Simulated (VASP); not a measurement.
Level of theory: HSE06 screened hybrid, VASP's PBE PAW potentials (set 64) (plane waves; VASP).

VASP ran on this input.

**KPOINTS**
```
Regular mesh
0
Gamma
1 1 1
```

### POSCAR
```
Zn37O36
9.8646430
  0.4999999184  -0.8660254002   0.0000000000
  0.4999999184   0.8660254002   0.0000000000
  0.0000000000   0.0000000000   1.0730013665
Zn O
37 36
direct
  0.2216809965   0.1101763006   0.2496118978
  0.1094463227   0.2212117640   0.0052946810
  0.2133147701   0.0927284001   0.7654993840
  0.0896121758   0.2117401954   0.4814152983
  0.2215764135   0.4448090910   0.2494474854
  0.1089599857   0.5574966195   0.0057869505
  0.2131290411   0.4533059496   0.7654822927
  0.1099995796   0.5561324095   0.4999862142
  0.2235816147   0.7784586927   0.2512892029
  0.1089725463   0.8845601275   0.0058835270
  0.2216894537   0.7772836430   0.7513900143
  0.1102362570   0.8876150202   0.5000218481
  0.5584709886   0.1080875103   0.2426028301
  0.4453052006   0.2210327302   0.0054541862
  0.5562116679   0.1102058929   0.7499873152
  0.4550488322   0.2106416787   0.4807288368
  0.5559750849   0.4446145071   0.2496674870
  0.4451908021   0.5571580065   0.0054071279
  0.5736238391   0.4531772080   0.7657720442
  0.4543828442   0.5770162755   0.4812566485
  0.5582878498   0.7832444636   0.2429087311
  0.4434761503   0.8881731172   0.9961295418
  0.5561184756   0.7784952187   0.7498721755
  0.4422975933   0.8876075602   0.5016803207
  0.8834336539   0.1083131317   0.2429269134
  0.7784292790   0.2230913072   0.9961453705
  0.8880878577   0.1103694122   0.7497607481
  0.7788430967   0.2240566871   0.5016829580
  0.8879486704   0.4429014819   0.2514234456
  0.7817519536   0.5574683226   0.0060536291
  0.8890225941   0.4446716982   0.7514165874
  0.7780033763   0.5556687669   0.5001155286
  0.8879713141   0.7784381148   0.2513934524
  0.7781779515   0.8884290386   0.9961872549
  0.8890559326   0.7772535948   0.7516512881
  0.7788039255   0.8876806053   0.5017499451
  0.3340589539   0.3328727049   0.6060159448
  0.2247368481   0.1162007854   0.4443977829
  0.1101794661   0.2216975463   0.1948251552
  0.2217541883   0.1099328287   0.9483846563
  0.1199547352   0.2265695467   0.6872528411
  0.2242027857   0.4420257317   0.4440067967
  0.1107555831   0.5556008300   0.1940352199
  0.2216630351   0.4447736996   0.9484119615
  0.1097077564   0.5565093301   0.6889093128
  0.2225653006   0.7780159560   0.4407601757
  0.1108309127   0.8886113144   0.1941351498
  0.2206592455   0.7768762384   0.9396934400
  0.1096766078   0.8861107483   0.6889721341
  0.5618656617   0.1045697386   0.4332192576
  0.4448170324   0.2215062809   0.1950509780
  0.5545990550   0.1119781056   0.9375296354
  0.4405096755   0.2258690713   0.6874279292
  0.5493330204   0.4411538217   0.4446313785
  0.4447214342   0.5564001167   0.1949531521
  0.5563145447   0.4446439931   0.9485399864
  0.4399062250   0.5466939172   0.6873467173
  0.5617494682   0.7898469761   0.4335407291
  0.4425357234   0.8877647269   0.1848673948
  0.5543993739   0.7753552434   0.9373862096
  0.4441580364   0.8883670792   0.6899920354
  0.8767303048   0.1047633125   0.4335440232
  0.7787990571   0.2239505596   0.1849022103
  0.8912225267   0.1121510263   0.9372903986
  0.7780764960   0.2222333986   0.6900020182
  0.8880741919   0.4437981164   0.4408796660
  0.7775520642   0.5554638730   0.1943006161
  0.8895603008   0.4459197118   0.9397398264
  0.7800935973   0.5565864040   0.6889995860
  0.8883451262   0.7775364683   0.4408084092
  0.7785519576   0.8880227966   0.1849191030
  0.8895137341   0.7768286365   0.9399165326
  0.7779148835   0.8884958217   0.6900704741
```

### INCAR
```
SYSTEM = Zn37O36
PREC = Normal
ENCUT = 400
EDIFF = 1E-5
NELM = 50
ALGO = Normal
LREAL = Auto
LASPH = .TRUE.
ISMEAR = 0
SIGMA = 0.05
GGA = PE
LMAXMIX = 4
LWAVE = .FALSE.
LCHARG = .FALSE.
NELMIN = 4
ISYM = 0
NELECT = 659.0
ISPIN = 2
NUPDOWN = 1
MAGMOM = 73*0.0137
LORBIT = 10
HFSCREEN = 0.2
AEXX = 0.25
LHFCALC = .TRUE.
PRECFOCK = Fast
ISIF = 0
```

POTCAR, in this order: Zn O (PBE.64 set). Program: vasp_gam. Read from the step before: WAVECAR.

What VASP printed:

OUTCAR:
```
 ion  position               nearest neighbor table
   1  0.222  0.110  0.250-  47 1.98  39 1.99  51 1.99  38 2.06
   2  0.109  0.221  0.005-  64 2.00  44 2.00  40 2.00  39 2.01
   3  0.213  0.093  0.765-  40 1.94  49 1.94  53 2.12  41 2.12  37 2.66
   4  0.090  0.212  0.481-  62 1.89  42 2.02  38 2.02  41 2.19  37 2.47
   5  0.222  0.445  0.249-  43 1.98  55 1.99  39 1.99  42 2.06
   6  0.109  0.557  0.006-  43 1.99  68 2.00  48 2.00  44 2.02
   7  0.213  0.453  0.765-  44 1.94  45 1.94  57 2.12  41 2.12  37 2.66
   8  0.110  0.556  0.500-  66 2.00  46 2.00  45 2.00  42 2.04
   9  0.224  0.778  0.251-  43 2.00  47 2.00  59 2.00  46 2.01
  10  0.109  0.885  0.006-  47 1.99  72 2.00  48 2.00  40 2.02
  11  0.222  0.777  0.751-  48 1.99  45 2.00  49 2.00  61 2.01
  12  0.110  0.888  0.500-  70 2.00  46 2.00  49 2.00  38 2.04
  13  0.558  0.108  0.243-  63 1.98  59 1.98  51 2.00  50 2.02
  14  0.445  0.221  0.005-  52 2.00  56 2.00  40 2.00  51 2.01
  15  0.556  0.110  0.750-  52 1.99  61 2.00  65 2.00  53 2.08
  16  0.455  0.211  0.481-  50 1.89  38 2.02  54 2.02  53 2.20  37 2.46
  17  0.556  0.445  0.250-  67 1.98  55 1.99  51 1.99  54 2.06
  18  0.445  0.557  0.005-  60 2.00  44 2.00  56 2.00  55 2.01
  19  0.574  0.453  0.766-  56 1.94  69 1.94  53 2.12  57 2.12  37 2.65
  20  0.454  0.577  0.481-  58 1.89  42 2.02  54 2.02  57 2.20  37 2.47
  21  0.558  0.783  0.243-  71 1.98  59 1.98  55 2.00  58 2.02
  22  0.443  0.888  0.996-  48 2.00  59 2.00  60 2.01  52 2.01
  23  0.556  0.778  0.750-  60 1.98  73 2.00  61 2.00  57 2.09
  24  0.442  0.888  0.502-  46 1.98  50 1.99  61 1.99  58 1.99
  25  0.883  0.108  0.243-  63 1.98  71 1.98  39 2.00  62 2.02
  26  0.778  0.223  0.996-  68 2.00  63 2.00  52 2.01  64 2.01
  27  0.888  0.110  0.750-  64 1.99  73 2.00  65 2.00  41 2.09
  28  0.779  0.224  0.502-  66 1.98  50 1.99  65 1.99  62 1.99
  29  0.888  0.443  0.251-  43 2.00  67 2.00  63 2.00  66 2.01
  30  0.782  0.557  0.006-  67 1.99  72 2.00  68 2.00  56 2.02
  31  0.889  0.445  0.751-  68 1.99  45 2.00  69 2.00  65 2.01
  32  0.778  0.556  0.500-  70 2.00  66 2.00  69 2.00  54 2.04
  33  0.888  0.778  0.251-  47 2.00  67 2.00  71 2.00  70 2.00
  34  0.778  0.888  0.996-  72 2.00  71 2.00  64 2.01  60 2.01
  35  0.889  0.777  0.752-  72 1.99  49 2.00  69 2.00  73 2.01
  36  0.779  0.888  0.502-  70 1.98  58 1.99  62 1.99  73 1.99
  37  0.334  0.333  0.606-  53 2.02  57 2.02  41 2.02  16 2.46  20 2.47   4 2.47  19 2.65   3 2.66
                             7 2.66
  38  0.225  0.116  0.444-  16 2.02   4 2.02  12 2.04   1 2.06
  39  0.110  0.222  0.195-   1 1.99   5 1.99  25 2.00   2 2.01
  40  0.222  0.110  0.948-   3 1.94   2 2.00  14 2.00  10 2.02
  41  0.120  0.227  0.687-  37 2.02  27 2.09   7 2.12   3 2.12   4 2.19
  42  0.224  0.442  0.444-  20 2.02   4 2.02   8 2.04   5 2.06
  43  0.111  0.556  0.194-   5 1.98   6 1.99   9 2.00  29 2.00
  44  0.222  0.445  0.948-   7 1.94   2 2.00  18 2.00   6 2.02
  45  0.110  0.557  0.689-   7 1.94  31 2.00  11 2.00   8 2.00
  46  0.223  0.778  0.441-  24 1.98   8 2.00  12 2.00   9 2.01
  47  0.111  0.889  0.194-   1 1.98  10 1.99  33 2.00   9 2.00
  48  0.221  0.777  0.940-  11 1.99  22 2.00   6 2.00  10 2.00
  49  0.110  0.886  0.689-   3 1.94  35 2.00  11 2.00  12 2.00
  50  0.562  0.105  0.433-  16 1.89  24 1.99  28 1.99  13 2.02
  51  0.445  0.222  0.195-  17 1.99   1 1.99  13 2.00  14 2.01
  52  0.555  0.112  0.938-  15 1.99  14 2.00  22 2.01  26 2.01
  53  0.441  0.226  0.687-  37 2.02  15 2.08   3 2.12  19 2.12  16 2.20
  54  0.549  0.441  0.445-  16 2.02  20 2.02  32 2.04  17 2.06
  55  0.445  0.556  0.195-  17 1.99   5 1.99  21 2.00  18 2.01
  56  0.556  0.445  0.949-  19 1.94  14 2.00  18 2.00  30 2.02
  57  0.440  0.547  0.687-  37 2.02  23 2.09   7 2.12  19 2.12  20 2.20
  58  0.562  0.790  0.434-  20 1.89  36 1.99  24 1.99  21 2.02
  59  0.443  0.888  0.185-  13 1.98  21 1.98  22 2.00   9 2.00
  60  0.554  0.775  0.937-  23 1.98  18 2.00  22 2.01  34 2.01
  61  0.444  0.888  0.690-  24 1.99  23 2.00  15 2.00  11 2.01
  62  0.877  0.105  0.434-   4 1.89  36 1.99  28 1.99  25 2.02
  63  0.779  0.224  0.185-  13 1.98  25 1.98  26 2.00  29 2.00
  64  0.891  0.112  0.937-  27 1.99   2 2.00  26 2.01  34 2.01
  65  0.778  0.222  0.690-  28 1.99  27 2.00  15 2.00  31 2.01
  66  0.888  0.444  0.441-  28 1.98   8 2.00  32 2.00  29 2.01
  67  0.778  0.555  0.194-  17 1.98  30 1.99  29 2.00  33 2.00
  68  0.890  0.446  0.940-  31 1.99  26 2.00   6 2.00  30 2.00
  69  0.780  0.557  0.689-  19 1.94  35 2.00  31 2.00  32 2.00
  70  0.888  0.778  0.441-  36 1.98  12 2.00  32 2.00  33 2.00
  71  0.779  0.888  0.185-  21 1.98  25 1.98  34 2.00  33 2.00
  72  0.890  0.777  0.940-  35 1.99  34 2.00  30 2.00  10 2.00
  73  0.778  0.888  0.690-  36 1.99  23 2.00  27 2.00  35 2.01
...
```

OSZICAR:
```
       N       E                     dE             d eps       ncg     rms          rms(c)
DAV:   1    -0.410839454304E+03   -0.41084E+03   -0.23829E+01  1926   0.434E+01    0.104E+01
DAV:   2    -0.410676382309E+03    0.16307E+00   -0.12274E+01  1917   0.145E+01    0.358E+00
DAV:   3    -0.410706376948E+03   -0.29995E-01   -0.99527E-01  2043   0.445E+00    0.198E+00
DAV:   4    -0.410711857403E+03   -0.54805E-02   -0.16643E-01  1773   0.104E+00    0.112E+00
DAV:   5    -0.410707294376E+03    0.45630E-02   -0.79782E-03  2007   0.437E-01    0.665E-01
DAV:   6    -0.410705302895E+03    0.19915E-02   -0.14432E-03  2241   0.195E-01    0.397E-01
DAV:   7    -0.410704782342E+03    0.52055E-03   -0.10943E-03  1818   0.845E-02    0.240E-01
DAV:   8    -0.410704603010E+03    0.17933E-03   -0.16946E-04  1710   0.441E-02    0.139E-01
DAV:   9    -0.410704534980E+03    0.68030E-04   -0.48986E-05  1593   0.372E-02    0.819E-02
DAV:  10    -0.410704510853E+03    0.24127E-04   -0.30899E-05  1359   0.182E-02    0.490E-02
DAV:  11    -0.410704501050E+03    0.98037E-05   -0.11074E-05   927   0.119E-02
   1 F= -.41070450E+03 E0= -.41070450E+03  d E =-.188688E-16  mag=     1.0000
```

### OUTCAR
```
------------------------ aborting loop because EDIFF is reached ----------------------------------------
  volume of cell :      892.02
      direct lattice vectors                 reciprocal lattice vectors
     4.932320695 -8.543031402  0.000000000     0.101372159 -0.058527234  0.000000000
     4.932320695  8.543031402  0.000000000     0.101372159  0.058527234  0.000000000
     0.000000000  0.000000000 10.584775419     0.000000000  0.000000000  0.094475316
  FREE ENERGIE OF THE ION-ELECTRON SYSTEM (eV)
  ---------------------------------------------------
  free  energy   TOTEN  =      -410.7045010496 eV

  energy  without entropy=     -410.7045010496  energy(sigma->0) =     -410.70450105

  exchange ACFDT corr.  =         0.00000000  see jH, gK, PRB 81, 115126

 total charge

# of ion       s       p       d       tot
------------------------------------------
    1        0.413   0.444   9.921  10.778
    2        0.411   0.446   9.923  10.779
    3        0.427   0.442   9.915  10.784
    4        0.439   0.462   9.918  10.819
    5        0.413   0.445   9.922  10.779
    6        0.413   0.448   9.922  10.784
    7        0.427   0.442   9.915  10.785
    8        0.409   0.438   9.920  10.767
    9        0.411   0.449   9.924  10.784
   10        0.413   0.448   9.922  10.783
   11        0.414   0.451   9.924  10.788
   12        0.409   0.437   9.920  10.766
   13        0.415   0.456   9.927  10.798
   14        0.411   0.445   9.922  10.778
   15        0.407   0.427   9.916  10.751
   16        0.440   0.462   9.918  10.820
   17        0.412   0.444   9.921  10.778
   18        0.411   0.446   9.923  10.779
   19        0.428   0.442   9.915  10.784
   20        0.439   0.462   9.918  10.819
   21        0.415   0.456   9.927  10.798
   22        0.411   0.447   9.923  10.781
   23        0.407   0.427   9.916  10.750
   24        0.417   0.459   9.928  10.804
   25        0.415   0.456   9.927  10.798
   26        0.411   0.446   9.923  10.780
   27        0.407   0.427   9.916  10.750
   28        0.417   0.459   9.928  10.804
   29        0.411   0.449   9.924  10.784
   30        0.413   0.448   9.922  10.783
   31        0.414   0.451   9.924  10.789
   32        0.409   0.437   9.920  10.766
   33        0.411   0.449   9.924  10.784
   34        0.411   0.446   9.923  10.780
   35        0.414   0.451   9.924  10.789
   36        0.417   0.460   9.928  10.804
   37        0.441   0.448   9.929  10.818
   38        1.583   3.465   0.000   5.048
   39        1.576   3.493   0.000   5.069
   40        1.576   3.496   0.000   5.072
   41        1.586   3.451   0.000   5.037
   42        1.583   3.466   0.000   5.049
   43        1.575   3.497   0.000   5.072
   44        1.576   3.496   0.000   5.072
   45        1.576   3.501   0.000   5.077
   46        1.575   3.494   0.000   5.069
   47        1.575   3.497   0.000   5.072
   48        1.575   3.493   0.000   5.068
   49        1.576   3.501   0.000   5.077
   50        1.577   3.510   0.000   5.087
   51        1.576   3.493   0.000   5.069
   52        1.575   3.490   0.000   5.065
   53        1.586   3.451   0.000   5.037
   54        1.583   3.465   0.000   5.048
   55        1.576   3.493   0.000   5.069
   56        1.576   3.496   0.000   5.072
   57        1.586   3.451   0.000   5.037
   58        1.577   3.510   0.000   5.087
   59        1.574   3.500   0.000   5.074
   60        1.575   3.490   0.000   5.065
   61        1.576   3.489   0.000   5.065
   62        1.577   3.510   0.000   5.087
   63        1.574   3.500   0.000   5.074
   64        1.575   3.490   0.000   5.065
   65        1.576   3.489   0.000   5.065
   66        1.575   3.494   0.000   5.069
   67        1.575   3.497   0.000   5.072
   68        1.575   3.493   0.000   5.068
   69        1.576   3.501   0.000   5.077
   70        1.575   3.494   0.000   5.069
   71        1.574   3.500   0.000   5.074
   72        1.575   3.493   0.000   5.068
   73        1.576   3.490   0.000   5.066
--------------------------------------------------
tot         72.171 142.190 367.111 581.472

 magnetization (x)

# of ion       s       p       d       tot
------------------------------------------
    1        0.009   0.001  -0.000   0.009
    2        0.008   0.000  -0.001   0.008
    3        0.010   0.000  -0.000   0.010
    4        0.010   0.000  -0.000   0.010
    5        0.009   0.001  -0.000   0.009
    6        0.008   0.000  -0.000   0.008
    7        0.010   0.000  -0.000   0.010
    8        0.010   0.001  -0.001   0.010
    9        0.007   0.000  -0.000   0.007
   10        0.008   0.000  -0.000   0.008
   11        0.008   0.000  -0.001   0.008
   12        0.010   0.001  -0.001   0.010
...
```
(Selected blocks of OUTCAR.)

The cell is charged, with a uniform compensating background. The supercell is sampled at Γ alone, which is coarse: total energies, pressure and levels can be off, energies of defects by several tenths of an eV.

The cell is a supercell with a defect, built from ZnO (wurtzite): Zn_i, charge +1. The cell's shape comes from a PBE relaxation.
